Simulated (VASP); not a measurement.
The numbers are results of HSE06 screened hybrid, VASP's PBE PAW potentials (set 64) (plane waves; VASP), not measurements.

The input files of a VASP run:

### KPOINTS
```
Automatic mesh
0
Gamma
1 1 1
0 0 0
```

### POSCAR
```
BeGa35N36
1
    4.8683178924    -8.4321738171     0.0000000000
    4.8683178924     8.4321738171     0.0000000000
    0.0000000000     0.0000000000    10.5562839808
Ga N Be
35 36 1
Direct
  0.2222816248   0.1114048523   0.2500981274
  0.1117458790   0.2234918484   0.9998970441
  0.2221127115   0.1111186854   0.7499832156
  0.1153274565   0.2270195427   0.4997346635
  0.2254828552   0.4459998652   0.2558441559
  0.1117904677   0.5547867314   0.9999934927
  0.2269830154   0.4466685348   0.7451336957
  0.1152541389   0.5546938297   0.4996857712
  0.2222871058   0.7774413701   0.2501565445
  0.1109879714   0.8887553536   0.9998203622
  0.2220951570   0.7771790948   0.7500209267
  0.1107838865   0.8886055843   0.5001036748
  0.5552284001   0.1108448800   0.2506592598
  0.4450076032   0.2234969923   0.9999466155
  0.5551504232   0.1106658586   0.7497461233
  0.4445878607   0.2268550217   0.4997863833
  0.5535803604   0.4458602003   0.2559221861
  0.4442688589   0.5553878907   0.9995221780
  0.5526450025   0.4466205196   0.7450701217
  0.5537191709   0.7742587312   0.2559422802
  0.4450151175   0.8879591196   0.0000147740
  0.5527168254   0.7723206886   0.7451525006
  0.4446620534   0.8839266529   0.4997631863
  0.8888431088   0.1108600088   0.2506333906
  0.7776702018   0.2221087493   0.9999586415
  0.8887872881   0.1107609829   0.7497016098
  0.7774542277   0.2218749138   0.4996132850
  0.8887623742   0.4445245643   0.2505963174
  0.7761018669   0.5547354354   0.0000357827
  0.8886999190   0.4443686883   0.7497466587
  0.7723856757   0.5546336964   0.4997215073
  0.8882317447   0.7773516815   0.2501528441
  0.7761918520   0.8879495962   0.9999783243
  0.8881040775   0.7771586405   0.7500611720
  0.7723412147   0.8839382615   0.4998045455
  0.2217669924   0.1106225921   0.4381170574
  0.1116956651   0.2235641608   0.1889963010
  0.2221960476   0.1111850559   0.9386024766
  0.1107891852   0.2217219212   0.6881797421
  0.2362307390   0.4513509215   0.4436561250
  0.1116348324   0.5546585879   0.1890374288
  0.2227483014   0.4446499091   0.9353457308
  0.1107073772   0.5553983719   0.6881060705
  0.2217845207   0.7776230084   0.4381641351
  0.1109065258   0.8887250429   0.1881876023
  0.2222576522   0.7775332109   0.9386616594
  0.1107695031   0.8885369525   0.6886715763
  0.5544398616   0.1103371295   0.4389362497
  0.4450724406   0.2234849484   0.1889881959
  0.5552538465   0.1108423356   0.9385232745
  0.4439950421   0.2216111147   0.6882619724
  0.5479909156   0.4511789927   0.4437451356
  0.4442560810   0.5553903361   0.1866756093
  0.5550385607   0.4446372074   0.9353031614
  0.4440952634   0.5551985949   0.6736289937
  0.5480562377   0.7631013736   0.4437370328
  0.4450485720   0.8879880172   0.1890603494
  0.5550602959   0.7769045029   0.9353300269
  0.4440421845   0.8886030894   0.6882729214
  0.8889930822   0.1103768015   0.4389348327
  0.7776156522   0.2220755099   0.1883867271
  0.8888158159   0.1108276401   0.9385007639
  0.7775571713   0.2219468008   0.6883533925
  0.8889159355   0.4448878767   0.4389159097
  0.7760090059   0.5545663776   0.1890633322
  0.8887932006   0.4445444745   0.9385304196
  0.7776349968   0.5553915339   0.6882227364
  0.8887685693   0.7775262637   0.4381710412
  0.7761212104   0.8880222381   0.1890436756
  0.8885038666   0.7775164520   0.9386535946
  0.7777312302   0.8886285883   0.6882538045
  0.4440461222   0.5550259982   0.5017335796
```

### INCAR
```
AEXX  =  0.25
ALGO  =  Normal
EDIFF  =  1E-5
ENCUT  =  400
GGA  =  PE
HFSCREEN  =  0.2
ISIF  =  0
ISMEAR  =  0
ISPIN  =  2
ISYM  =  0
LASPH  =  .TRUE.
LCHARG  =  .FALSE.
LHFCALC  =  .TRUE.
LMAXMIX  =  4
LORBIT  =  10
LREAL  =  Auto
LWAVE  =  .FALSE.
MAGMOM  =  72*0.0139
NELM  =  50
NELMIN  =  4
NUPDOWN  =  1
PREC  =  Normal
PRECFOCK  =  Fast
SIGMA  =  0.05
SYSTEM  =  BeGa35N36
```

POTCAR, in this order: Ga N Be (PBE.64 set). Program: vasp_gam. Read from the step before: WAVECAR.

Output of the run:

### OUTCAR
```
 ion  position               nearest neighbor table
   1  0.222  0.111  0.250-  36 1.98  37 1.99  49 1.99  45 1.99  16 3.23   4 3.24  12 3.24   2 3.24
                            14 3.24  10 3.24  17 3.24   5 3.24  24 3.24  13 3.24   9 3.25  32 3.25
   2  0.112  0.223  1.000-  42 1.99  38 1.99  62 1.99  37 2.00   6 3.23  18 3.23   3 3.24   1 3.24
                            26 3.24  14 3.24  25 3.25  24 3.25  10 3.26  33 3.27   7 3.28   5 3.29
   3  0.222  0.111  0.750-  51 1.98  39 1.98  47 1.99  38 1.99  10 3.24  12 3.24   2 3.24  14 3.24
                            16 3.24   4 3.24  19 3.24  26 3.24   7 3.24  15 3.24  11 3.25  34 3.25
   4  0.115  0.227  0.500-  40 1.98  36 1.99  39 1.99  60 2.01   5 3.17   7 3.18   8 3.19  16 3.21
                             1 3.24   3 3.24  24 3.25  26 3.26  27 3.26  12 3.27  35 3.34
   5  0.225  0.446  0.256-  53 1.98  40 1.98  37 2.00  41 2.00   8 3.17   4 3.17  17 3.20  20 3.20
                             1 3.24   9 3.24  24 3.27  28 3.27  18 3.27   6 3.29   2 3.29
   6  0.112  0.555  1.000-  42 1.99  46 1.99  66 1.99  41 2.00   2 3.23  18 3.23  11 3.24   9 3.24
                            30 3.24  21 3.24  28 3.25  25 3.25  10 3.26  29 3.27   7 3.28   5 3.29
   7  0.227  0.447  0.745-  55 1.98  39 1.99  43 1.99  42 2.01  19 3.17  22 3.17   4 3.18   8 3.19
                            11 3.24   3 3.24  18 3.25  26 3.28   2 3.28  30 3.28   6 3.28
   8  0.115  0.555  0.500-  40 1.98  44 1.99  43 1.99  64 2.01   5 3.17   7 3.19   4 3.19  23 3.21
                             9 3.24  11 3.24  28 3.25  30 3.26  27 3.27  12 3.27  31 3.34
   9  0.222  0.777  0.250-  44 1.98  57 1.99  41 1.99  45 1.99  23 3.23   8 3.24  12 3.24   6 3.24
                            21 3.24  10 3.24  20 3.24   5 3.24  13 3.24  28 3.24   1 3.25  32 3.25
  10  0.111  0.889  1.000-  38 1.98  70 1.98  46 1.98  45 1.99   3 3.24  11 3.24  34 3.24   1 3.24
                             9 3.24  32 3.24   2 3.26   6 3.26  14 3.26  33 3.26  21 3.26  29 3.26
  11  0.222  0.777  0.750-  43 1.98  59 1.98  47 1.99  46 1.99  10 3.24   6 3.24  12 3.24  21 3.24
                            23 3.24   8 3.24   7 3.24  30 3.24  22 3.24  15 3.24   3 3.25  34 3.25
  12  0.111  0.889  0.500-  44 1.98  68 1.98  36 1.98  47 1.99   3 3.24  32 3.24   9 3.24  11 3.24
                            34 3.24   1 3.24  16 3.27  35 3.27   4 3.27   8 3.27  31 3.27  23 3.27
...
```

### OSZICAR
```
       N       E                     dE             d eps       ncg     rms          rms(c)
DAV:   1    -0.526095825702E+03   -0.52610E+03   -0.22196E+01   724   0.123E+01    0.945E+00
DAV:   2    -0.526260076459E+03   -0.16425E+00   -0.70283E-01   864   0.146E+00    0.644E+00
DAV:   3    -0.526252943767E+03    0.71327E-02   -0.30797E-02   840   0.437E-01    0.380E+00
DAV:   4    -0.526263706450E+03   -0.10763E-01   -0.50142E-02   872   0.473E-01    0.216E+00
DAV:   5    -0.526257499572E+03    0.62069E-02   -0.13311E-02   864   0.289E-01    0.120E+00
DAV:   6    -0.526254821660E+03    0.26779E-02   -0.35124E-03   896   0.165E-01    0.667E-01
DAV:   7    -0.526253798515E+03    0.10231E-02   -0.82701E-04   840   0.813E-02    0.373E-01
DAV:   8    -0.526253433193E+03    0.36532E-03   -0.22593E-04   832   0.384E-02    0.210E-01
DAV:   9    -0.526253325870E+03    0.10732E-03   -0.14713E-04   824   0.253E-02    0.116E-01
DAV:  10    -0.526253306880E+03    0.18990E-04   -0.82439E-05   760   0.157E-02    0.641E-02
DAV:  11    -0.526253306857E+03    0.23487E-07   -0.38017E-05   520   0.112E-02
   1 F= -.52625331E+03 E0= -.52625331E+03  d E =-.212208E-07  mag=     1.0000
```

**OUTCAR**
```
------------------------ aborting loop because EDIFF is reached ----------------------------------------
  volume of cell :      866.68
      direct lattice vectors                 reciprocal lattice vectors
     4.868317892 -8.432173817  0.000000000     0.102704879 -0.059296690  0.000000000
     4.868317892  8.432173817  0.000000000     0.102704879  0.059296690  0.000000000
     0.000000000  0.000000000 10.556283981     0.000000000  0.000000000  0.094730305
  FREE ENERGIE OF THE ION-ELECTRON SYSTEM (eV)
  ---------------------------------------------------
  free  energy   TOTEN  =      -526.2533068565 eV

  energy  without entropy=     -526.2533068353  energy(sigma->0) =     -526.25330685

  exchange ACFDT corr.  =         0.00000000  see jH, gK, PRB 81, 115126

 total charge

# of ion       s       p       d       tot
------------------------------------------
    1        1.011   1.393   0.380   2.784
    2        1.009   1.382   0.376   2.766
    3        1.011   1.395   0.380   2.786
    4        1.010   1.369   0.367   2.745
    5        1.010   1.374   0.369   2.753
    6        1.008   1.382   0.376   2.766
    7        1.009   1.375   0.372   2.756
    8        1.009   1.373   0.368   2.750
    9        1.011   1.393   0.380   2.784
   10        1.010   1.394   0.381   2.785
   11        1.011   1.394   0.381   2.785
   12        1.010   1.389   0.377   2.777
   13        1.010   1.389   0.378   2.776
   14        1.008   1.382   0.376   2.766
   15        1.010   1.390   0.379   2.779
   16        1.009   1.369   0.368   2.746
   17        1.010   1.374   0.369   2.753
   18        1.013   1.399   0.382   2.794
   19        1.009   1.376   0.372   2.757
   20        1.010   1.374   0.368   2.752
   21        1.009   1.382   0.376   2.766
   22        1.010   1.374   0.371   2.755
   23        1.009   1.372   0.368   2.748
   24        1.010   1.388   0.377   2.775
   25        1.011   1.393   0.381   2.785
   26        1.010   1.390   0.379   2.778
   27        1.011   1.389   0.376   2.776
   28        1.010   1.388   0.378   2.776
   29        1.008   1.382   0.376   2.766
   30        1.010   1.390   0.379   2.780
   31        1.009   1.371   0.368   2.747
   32        1.011   1.393   0.380   2.784
   33        1.009   1.382   0.376   2.766
   34        1.011   1.395   0.381   2.787
   35        1.009   1.369   0.367   2.746
   36        1.228   2.449   0.000   3.677
   37        1.228   2.444   0.000   3.672
   38        1.226   2.453   0.000   3.679
   39        1.228   2.451   0.000   3.679
   40        1.234   2.423   0.000   3.657
   41        1.227   2.445   0.000   3.673
   42        1.227   2.447   0.000   3.674
   43        1.227   2.453   0.000   3.680
   44        1.228   2.450   0.000   3.678
   45        1.227   2.451   0.000   3.678
   46        1.226   2.453   0.000   3.679
   47        1.227   2.451   0.000   3.678
   48        1.230   2.434   0.000   3.664
   49        1.228   2.445   0.000   3.672
   50        1.226   2.451   0.000   3.678
   51        1.228   2.451   0.000   3.679
   52        1.233   2.426   0.000   3.658
   53        1.227   2.454   0.000   3.681
   54        1.227   2.448   0.000   3.674
   55        1.232   2.438   0.000   3.670
   56        1.235   2.421   0.000   3.656
   57        1.227   2.445   0.000   3.672
   58        1.227   2.447   0.000   3.674
   59        1.227   2.452   0.000   3.679
   60        1.231   2.432   0.000   3.663
   61        1.227   2.452   0.000   3.679
   62        1.227   2.451   0.000   3.678
   63        1.227   2.453   0.000   3.679
   64        1.230   2.435   0.000   3.665
   65        1.227   2.445   0.000   3.673
   66        1.226   2.451   0.000   3.678
   67        1.227   2.452   0.000   3.680
   68        1.228   2.449   0.000   3.678
   69        1.228   2.444   0.000   3.672
   70        1.226   2.453   0.000   3.679
   71        1.228   2.451   0.000   3.679
   72        0.357   0.612   0.000   0.969
--------------------------------------------------
tot         79.915 137.084  13.129 230.128

 magnetization (x)

# of ion       s       p       d       tot
------------------------------------------
    1       -0.002  -0.003   0.003  -0.001
    2       -0.001  -0.001   0.002  -0.000
    3       -0.002  -0.002   0.003  -0.000
    4       -0.005  -0.000   0.007   0.003
    5       -0.002  -0.003   0.004  -0.002
    6       -0.001  -0.001   0.002  -0.001
    7       -0.003  -0.000   0.005   0.002
    8       -0.003  -0.003   0.005  -0.001
    9       -0.001  -0.002   0.003  -0.001
   10       -0.001  -0.001   0.002  -0.000
   11       -0.002  -0.001   0.003  -0.000
   12       -0.003  -0.001   0.005   0.002
   13       -0.002  -0.002   0.003  -0.001
...
```
(Selected blocks of OUTCAR.)

The supercell is sampled at Γ alone, which is coarse: total energies, pressure and levels can be off, energies of defects by several tenths of an eV.

The cell is a supercell with a defect, built from GaN (wurtzite): Be_Ga. The geometry comes from a PBE relaxation and is held fixed here. The acceptor's hole is spread over many N atoms, with at most 0.07 μB on each. Relaxing the atoms in HSE06 from a distorted start can trap the hole on one N atom next to Be, at a lower energy, and this run doesn't test that.
